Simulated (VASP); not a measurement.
Data:

```
CELL_PARAMETERS angstrom
      4.56903     0.00000     0.00000
      0.00000     4.56903     0.00000
      0.00000     0.00000     3.07156
ATOMIC_POSITIONS crystal
  Zn 0.00000 0.00000 0.00000
  Zn 0.50000 0.50000 0.50000
  F  0.30237 0.30237 0.00000
  F  0.80237 0.19763 0.50000
  F  0.19763 0.80237 0.50000
  F  0.69763 0.69763 0.00000
```

The numbers are results of LDA (Ceperley-Alder, Perdew-Zunger), VASP's LDA PAW potentials (set 64) (plane waves; VASP), not measurements. Numerical set-up: 620 eV cut-off, 5×5×7 Γ-centred mesh, Gaussian smearing of 0.050 eV, potentials Zn F.

The starting cell is already compressed, at a pressure of about 5 GPa. Energy and stress use the plane-wave basis of the starting cell.

**Question.** The ions, cell shape and volume at an external pressure of 10.0 GPa are relaxed. Give the cell that the relaxation ends in.

**Answer.** 
```
CELL_PARAMETERS angstrom
      4.51186     0.00000     0.00000
      0.00000     4.51186     0.00000
      0.00000     0.00000     3.05890
ATOMIC_POSITIONS crystal
  Zn 0.00000 0.00000 0.00000
  Zn 0.50000 0.50000 0.50000
  F  0.30229 0.30229 0.00000
  F  0.80229 0.19771 0.50000
  F  0.19771 0.80229 0.50000
  F  0.69771 0.69771 0.00000
```
Space group P4_2/mnm (136), at a tolerance of 0.03 Å.

**Question.** How do energy and volume change from the first to the last step?

**Answer.** The energy (σ→0) changes by +14.4 meV/atom and the volume by -2.9 %, in 8 ionic steps.

The compound is ZnF2 in the rutile structure. This run relaxes it under an external pressure of 10 GPa. Symmetry was kept, so distortions that lower it aren't found.
